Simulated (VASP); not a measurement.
OSZICAR of a VASP run on TiSe₂ (1T layered):

**OSZICAR**
```
       N       E                     dE             d eps       ncg     rms          rms(c)
DAV:   1     0.207185441300E+03    0.20719E+03   -0.11966E+04  2688   0.155E+03
DAV:   2     0.632714964536E+00   -0.20655E+03   -0.20430E+03  2904   0.400E+02
DAV:   3    -0.169211988146E+02   -0.17554E+02   -0.17193E+02  4072   0.102E+02
DAV:   4    -0.173683014852E+02   -0.44710E+00   -0.44673E+00  3184   0.168E+01
DAV:   5    -0.173839899712E+02   -0.15688E-01   -0.15687E-01  4216   0.268E+00    0.162E+01
DAV:   6    -0.165654520078E+02    0.81854E+00   -0.14834E+01  3488   0.348E+01    0.707E+00
DAV:   7    -0.161938963688E+02    0.37156E+00   -0.77910E+00  3600   0.207E+01    0.569E+00
DAV:   8    -0.160792635922E+02    0.11463E+00   -0.10753E+00  3416   0.930E+00    0.117E+00
DAV:   9    -0.160819914713E+02   -0.27279E-02   -0.37804E-02  3768   0.205E+00    0.299E-01
DAV:  10    -0.160823934521E+02   -0.40198E-03   -0.25900E-03  3440   0.438E-01    0.126E-01
DAV:  11    -0.160823782356E+02    0.15216E-04   -0.27749E-04  3024   0.154E-01    0.622E-02
DAV:  12    -0.160823900416E+02   -0.11806E-04   -0.19403E-04  3504   0.134E-01    0.933E-03
DAV:  13    -0.160823884610E+02    0.15807E-05   -0.88936E-06  3064   0.307E-02    0.331E-03
DAV:  14    -0.160823887856E+02   -0.32468E-06   -0.48450E-07  1608   0.721E-03
   1 F= -.37297112E+01 E0= -.37297859E+01  d E =-.372971E+01
```

Problem. Which electronic solver shows in the log?

Solution. It is blocked Davidson (ALGO = Normal, or the opening steps of other solvers). The INCAR had ALGO = Normal.

Problem. Can the final energy be trusted as converged?

Solution. Self-consistency was reached. It stopped with EDIFF = 1E-6, NELM = 100, NSW = 40 and EDIFFG = -0.02 after 1 ionic step (PBE GGA, plane waves, VASP's PBE PAW potentials (set 64)). The energy of the cell is the last DAV value, -16.082 eV. The F in the closing line, -3.730 eV, is an enthalpy: it also holds the pressure-volume term, as the run is under external pressure.

The compound is TiSe2 in the 1T layered structure. This run relaxes it under an external pressure of 45 GPa, starting from a cell already relaxed at that pressure.
